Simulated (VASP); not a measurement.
A cell of HfS2 (1T layered) near equilibrium:

```yaml
crystal:
  lattice:
    - [1.82424, -3.15968, 0.00000]
    - [1.82424, 3.15968, 0.00000]
    - [0.00000, 0.00000, 6.55704]
  atoms:
    - { symbol: Hf, position: [0.00000, 0.00000, 0.00000] }
    - { symbol: S, position: [0.33333, 0.66667, 0.21993] }
    - { symbol: S, position: [0.66667, 0.33333, 0.78007] }
```

Computed with PBE GGA, VASP's PBE PAW potentials (set 64) (plane waves; VASP).

Without a dispersion term in the relaxation, distances and binding between the weakly bound layers, chains or molecules are unreliable, and so is what depends on them. Unless said otherwise, spin-orbit coupling is left out, though it shifts the bands of the heavy elements here.

```json
[
 {"run": "as it is", "ΔE (meV/atom)": "0.0", "σxx": "-0.08", "σyy": "-0.08", "σzz": "0.02", "largest shear component, with its sign (GPa)": "0.00", "gap (eV)": "1.25"},
 {"run": "after one change", "ΔE (meV/atom)": "0.8", "σxx": "0.49", "σyy": "1.07", "σzz": "0.87", "largest shear component, with its sign (GPa)": "-0.11", "gap (eV)": "1.23"}
]
```
Stress is in GPa, positive when the cell is compressed; gaps are those on the k-mesh, and 0.00 means metallic.

Name the change that produced these shifts.
(A) biaxial strain of -0.5 % in the yz plane
(B) isotropic strain of -1.0 %
(C) uniaxial strain of +4.0 % along y with the ions relaxed
(D) isotropic strain of +2.0 % with the ions relaxed

A, biaxial strain of -0.5 % in the yz plane

The compound is HfS2 in the 1T layered structure.
